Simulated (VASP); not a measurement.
A 71-atom supercell of ZnO (wurtzite) holds Ga on the Zn site with a neighbouring O vacancy in charge state -1. It is relaxed twice, with the total moment held at 0 and at 2 μB. Computed with PBE GGA, VASP's PBE PAW potentials (set 64) (plane waves; VASP). Numerical set-up: PREC = Normal, LREAL = Auto, ISYM = 0, NELECT = 634.0, EDIFF = 1E-5, 400 eV cut-off, 1×1×1 Γ-centred mesh, Gaussian smearing of 0.050 eV, potentials Zn O Ga.

The cell is charged, with a uniform compensating background. The supercell is sampled at Γ alone, which is coarse: total energies, pressure and levels can be off, energies of defects by several tenths of an eV.

### Question
Which spin state lies lower, and by how much?

### Answer
The state with 0 μB lies lower, by 1.25 eV.

The cell is a supercell with a defect, built from ZnO (wurtzite).
